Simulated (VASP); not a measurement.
SrGaSiH: single point with PBE

The system is SrGaSiH, a slab with vacuum.

```xyz
4
Lattice="6.4502 0.0000 0.0000 -1.3681 3.8981 0.0000 0.0000 0.0000 13.2739" Properties=species:S:1:pos:R:3 pbc="T T T"
Sr    4.8855    0.7785    1.8034
Ga    0.3900    3.5651    2.4697
H     4.6946    2.7511    0.5597
Si    1.3415    1.7667    1.0991
```

The cell was built by a generator and needn't be a form met in nature.

```json
{
  "Program": "VASP 6.6.1",
  "Task": "single point",
  "Functional": "PBE",
  "Potentials or basis": "VASP PAW PBE potentials, release 64 (Sr_sv, Ga_d, H, Si)",
  "Cutoff": "520 eV",
  "k mesh": "3 × 4 × 1",
  "Occupations": "fermi-dirac, width 0.1 eV",
  "Spin": "no spin polarisation"
}
```

```json
{
  "Largest force": "1.374 eV/Å",
  "Band gap on the k mesh": "none (metal or under the smearing width)"
}
```

Forces on the atoms (eV/Å):
```
Sr  -0.055 -0.360 -0.817
Ga  -0.163  0.219 -0.957
H   -0.338  0.200  0.518
Si   0.557 -0.059  1.255
```

Levels at points of the mesh, in eV from the Fermi level:
| k point | band 10 | band 11 | band 12 | band 13 | band 14 | band 15 | band 16 | band 17 | band 18 | band 19 |
| --- | --- | --- | --- | --- | --- | --- | --- | --- | --- | --- |
| (0.00, 0.00, 0.00) | -8.11 | -3.09 | -2.03 | -0.80 | -0.24 | 1.09 | 1.62 | 2.23 | 3.28 | 3.61 |
| (0.00, 0.50, 0.00) | -6.39 | -5.57 | -1.56 | -0.64 | -0.23 | -0.10 | 1.23 | 3.08 | 3.30 | 4.04 |

Wall time 90 s on 1 thread of Intel(R) Xeon(R) 6975P-C (Granite Rapids), with other jobs on the host, peak memory 0.43 GiB.

Caveat: the k mesh is coarse (spacing up to 0.40 Å⁻¹), so the values aren't converged.
